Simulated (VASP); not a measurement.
# Be3BiSb (Pm-3m) in VASP: single point with PBE

Aim: the single point of Be3BiSb with PBE.

Program: VASP 6.6.1. These are calculated values, not measurements. Logs are shortened: lines on timing, memory, paths and dates and some standing lists are left out, and cuts for length are marked.

### Step 1. Starting point

The structure is cubic, space group Pm-3m (No. 221). The conventional cell has a = 5.194 Å, b = 5.194 Å, c = 5.194 Å, α = 90.00°, β = 90.00°, γ = 90.00°. Around Bi (site symmetry m-3m) lie 12 Be at 3.67 Å. Sb (site symmetry m-3m) is surrounded by 6 Be at 2.60 Å. Be (site symmetry 4/mmm) has 2 Sb at 2.60 Å as nearest neighbours.

The cell was built by a generator and needn't be a form met in nature.

### Step 2. Single point, PBE

Contents of INCAR:

```
ALGO = Fast
EDIFF = 1E-6
ENCUT = 520
GGA = PE
ISIF = 2
ISMEAR = 0
LASPH = T
LCHARG = F
LREAL = F
LWAVE = F
NBANDS = 21
NELM = 60
PREC = Accurate
SIGMA = 0.1
```

Contents of KPOINTS:

```
k-points
0
Gamma
  4 4 4
```

Contents of POSCAR:

```
Be3BiSb
1.0
    5.1940000000      0.0000000000      0.0000000000
    0.0000000000      5.1940000000      0.0000000000
    0.0000000000      0.0000000000      5.1940000000
Bi Sb Be
1 1 3
Direct
    0.0000000000      0.0000000000      0.0000000000
    0.5000000000      0.5000000000      0.5000000000
    0.5000000000      0.5000000000      0.0000000000
    0.5000000000      0.0000000000      0.5000000000
    0.0000000000      0.5000000000      0.5000000000
```

Potentials or basis: VASP PAW PBE potentials, release 64 (Bi_d, Sb, Be).

Launch:

```
$ cat potpaw_PBE.64/Bi_d/POTCAR potpaw_PBE.64/Sb/POTCAR potpaw_PBE.64/Be/POTCAR > POTCAR
$ mpirun -np 1 vasp_std > vasp.out
```

OUTCAR:

```text
EDIFF = 1E-6
   ENCUT = 520
   GGA = PE
   ISIF = 2
   ISMEAR = 0
   LASPH = T
   LREAL = F
   NELM = 60
   PREC = Accurate

 ion  position               nearest neighbor table
   1  0.000  0.000  0.000-
   2  0.500  0.500  0.500-   3 2.60   4 2.60   5 2.60   3 2.60   4 2.60   5 2.60
   3  0.500  0.500  0.000-   2 2.60   2 2.60
   4  0.500  0.000  0.500-   2 2.60   2 2.60
   5  0.000  0.500  0.500-   2 2.60   2 2.60

  LATTYP: Found a simple cubic cell.
 ALAT       =     5.1940000000

  Lattice vectors:

 A1 = (   5.1940000000,   0.0000000000,   0.0000000000)
 A2 = (   0.0000000000,   5.1940000000,   0.0000000000)
 A3 = (   0.0000000000,   0.0000000000,   5.1940000000)

Analysis of symmetry for initial positions (statically):
=====================================================================
 Subroutine PRICEL returns:
 Original cell was already a primitive cell.

 Routine SETGRP: Setting up the symmetry group for a
 simple cubic supercell.

 Subroutine GETGRP returns: Found 48 space group operations
 (whereof 48 operations were pure point group operations)
 out of a pool of 48 trial point group operations.

The static configuration has the point symmetry O_h .

Analysis of symmetry for dynamics (positions and initial velocities):
=====================================================================
 Subroutine PRICEL returns:
 Original cell was already a primitive cell.

 Routine SETGRP: Setting up the symmetry group for a
 simple cubic supercell.

 Subroutine GETGRP returns: Found 48 space group operations
 (whereof 48 operations were pure point group operations)
 out of a pool of 48 trial point group operations.

The dynamic configuration has the point symmetry O_h .

 Subroutine INISYM returns: Found 48 space group operations
 (whereof 48 operations are pure point group operations),
 and found     1 'primitive' translations

----------------------------------------------------------------------------------------

                                     Primitive cell

  volume of cell :     140.1218

  direct lattice vectors                    reciprocal lattice vectors
     5.194000000  0.000000000  0.000000000     0.192529842  0.000000000  0.000000000
     0.000000000  5.194000000  0.000000000     0.000000000  0.192529842  0.000000000
     0.000000000  0.000000000  5.194000000     0.000000000  0.000000000  0.192529842

[... 75 lines left out ...]
   LREAL  =      F    real-space projection
   EDIFFG = 0.1E-04   stopping-criterion for IOM
   NSW    =      0    number of steps for IOM
   IBRION =     -1    ionic relax: 0-MD 1-quasi-New 2-CG
   NFREE  =      0    steps in history (QN), initial steepest desc. (CG)
   ISIF   =      2    stress and relaxation
   ISYM   =      2    0-nonsym 1-usesym 2-fastsym
   POTIM  = 0.5000    time-step for ionic-motion
   TEBEG  =    0.0;   TEEND  =   0.0 temperature during run
   PSTRESS=    0.0 pullay stress
   NELECT =      26.0000    total number of electrons
   NUPDOWN=      -1.0000    fix difference up-down
   EMIN   =  10.00;   EMAX   =-10.00  energy-range for DOS
   EFERMI =   0.00;   METHOD = LEGACY
   ISMEAR =     0;   SIGMA  =   0.10  broadening in eV -4-tet -1-fermi 0-gaus
   EFERMI_NEDOS =   21; number of points for ismear=-14 and -15
   IALGO  =     68    algorithm
   IMIX   =      4    mixing-type and parameters
     AMIX     =   0.40;   BMIX     =  1.00
     AMIX_MAG =   1.60;   BMIX_MAG =  1.00
  volume/ion in A,a.u.               =      28.02       189.12
  Fermi-wavevector in a.u.,A,eV,Ry     =   0.933750  1.764532 11.862774  0.871889
  Thomas-Fermi vector in A             =   2.060484
   LORBIT       =      0    0 simple, 1 ext, 2 COOP (PROOUT), +10 PAW based schemes
   GGA     = PE    functional components
   LHFCALC =     F    Hartree Fock is set to
   AEXX    =    0.0000 exact exchange contribution
   IVDW    =     0    specifies the selected vdW correction
   LEPSILON=     F    determine dielectric tensor
   LRPA    =     F    only Hartree local field effects (RPA)
 non-spin polarized calculation
 RMM-DIIS sequential band-by-band and
 Gauss-broadening in eV      SIGMA  =   0.10
  energy-cutoff  :      520.00
  volume of cell :      140.12
 maximum number of plane-waves:      3840
 NGX is ok and might be reduce to    40
   NGX = 19   NGY = 19   NGZ = 19

 number of electron      25.9999986 magnetization

 Free energy of the ion-electron system (eV)
  ---------------------------------------------------
  ext. energy  EPLUGINS =         0.00000000
  ---------------------------------------------------
  free energy    TOTEN  =       -12.87929848 eV

  energy without entropy =      -12.83384973  energy(sigma->0) =      -12.85657411

 E-fermi :   3.0460     XC(G=0):  -8.3070

 val. band max:        3.0396972621   @ k =   0.2500   0.2500   0.0000
 cond. band min:       3.0508540742   @ k =   0.2500   0.2500   0.0000
 fundamental gap:      0.0111568120
 Fermi energy:         3.0460482291

 k-point     1 :       0.0000    0.0000    0.0000
  band No.  band energies     occupation
      1     -19.0513      2.00000
      2     -19.0513      2.00000
      3     -19.0513      2.00000
      4     -19.0510      2.00000
      5     -19.0510      2.00000
      6      -7.4635      2.00000
[... 229 lines left out ...]
     20       7.7552      0.00000
     21       7.8224      0.00000

------------------------ aborting loop because EDIFF is reached ----------------------------------------

  FORCE on cell =-STRESS in cart. coord.  units (eV):
  Direction    XX          YY          ZZ          XY          YZ          ZX
  --------------------------------------------------------------------------------------
  -------------------------------------------------------------------------------------
  Total       -7.0766554     -7.0766554     -7.0766554      0.0000000      0.0000000     -0.0000000
  in kB      -80.9156998    -80.9156998    -80.9156998      0.0000000      0.0000000     -0.0000000
  external PRESSURE =     -80.9156998 kB  Pullay stress =       0.0000000 kB

 VOLUME and BASIS-vectors are now :
 -----------------------------------------------------------------------------
  energy-cutoff  :      520.00
  volume of cell :      140.12
      direct lattice vectors                 reciprocal lattice vectors
     5.194000000  0.000000000  0.000000000     0.192529842  0.000000000  0.000000000
     0.000000000  5.194000000  0.000000000     0.000000000  0.192529842  0.000000000
     0.000000000  0.000000000  5.194000000     0.000000000  0.000000000  0.192529842

 POSITION                                       TOTAL-FORCE (eV/Angst)
 -----------------------------------------------------------------------------------
      0.00000      0.00000      0.00000         0.000000      0.000000      0.000000
      2.59700      2.59700      2.59700         0.000000      0.000000      0.000000
      2.59700      2.59700      0.00000         0.000000      0.000000      0.000000
      2.59700      0.00000      2.59700         0.000000      0.000000      0.000000
      0.00000      2.59700      2.59700         0.000000      0.000000      0.000000
 -----------------------------------------------------------------------------------
    total drift:                               -0.000000      0.000000      0.000000

  FREE ENERGIE OF THE ION-ELECTRON SYSTEM (eV)
  ---------------------------------------------------
  free  energy   TOTEN  =       -12.8792984826 eV

  energy  without entropy=      -12.8338497335  energy(sigma->0) =      -12.85657411
```

OSZICAR:

```text
N       E                     dE             d eps       ncg     rms          rms(c)
DAV:   1     0.161028570730E+03    0.16103E+03   -0.10640E+04   420   0.105E+03
DAV:   2    -0.480482475759E-01   -0.16108E+03   -0.15689E+03   450   0.269E+02
DAV:   3    -0.125379023063E+02   -0.12490E+02   -0.12285E+02   532   0.813E+01
DAV:   4    -0.128862757415E+02   -0.34837E+00   -0.34659E+00   521   0.152E+01
DAV:   5    -0.129007078873E+02   -0.14432E-01   -0.14427E-01   592   0.298E+00    0.329E+00
RMM:   6    -0.128683907737E+02    0.32317E-01   -0.69962E-02   471   0.114E+00    0.190E+00
RMM:   7    -0.128770255552E+02   -0.86348E-02   -0.65159E-02   475   0.135E+00    0.517E-01
RMM:   8    -0.128790023852E+02   -0.19768E-02   -0.80905E-03   564   0.551E-01    0.184E-01
RMM:   9    -0.128792552384E+02   -0.25285E-03   -0.23246E-03   555   0.292E-01    0.368E-02
RMM:  10    -0.128792789619E+02   -0.23724E-04   -0.31323E-04   690   0.128E-01    0.160E-02
RMM:  11    -0.128792976752E+02   -0.18713E-04   -0.93301E-05   572   0.586E-02    0.418E-03
RMM:  12    -0.128792984876E+02   -0.81236E-06   -0.19841E-05   610   0.265E-02    0.428E-03
RMM:  13    -0.128792984826E+02    0.50190E-08   -0.26813E-06   431   0.114E-02
   1 F= -.12879298E+02 E0= -.12856574E+02  d E =-.454487E-01
```

stdout:

```text
POSCAR found type information on POSCAR BiSbBe
 POSCAR found :  3 types and       5 ions
 scaLAPACK will be used
 LDA part: xc-table for (Slater+PW92), standard interpolation
 POSCAR, INCAR and KPOINTS ok, starting setup
 FFT: planning ... GRIDC
 FFT: planning ... GRID_SOFT
 FFT: planning ... GRID
 WAVECAR not read
 entering main loop
```

Wall time 30 s (1 thread of Intel Xeon Platinum 8488C (Sapphire Rapids), shared host); peak memory 0.25 GiB.

Results:

* Free energy: -12.8793 eV
* Pressure: -8.1 GPa
* Band gap on the k mesh: none (metal or under the smearing width)

Levels at points of the mesh, in eV from the Fermi level:
```tsv
k point	band 11	band 12	band 13	band 14	band 15	band 16
(0.00, 0.00, 0.00)	-1.00	-1.00	0.08	0.25	0.25	0.25
(0.50, 0.00, 0.00)	-2.12	-0.70	-0.45	-0.45	1.71	2.38
(0.50, 0.50, 0.00)	-0.60	-0.03	-0.03	0.15	0.36	1.54
(0.50, 0.50, 0.50)	-2.13	-2.13	-2.13	2.95	2.95	4.10
```

Caveat: spin-orbit coupling is left out, which moves the levels of the heavy elements.
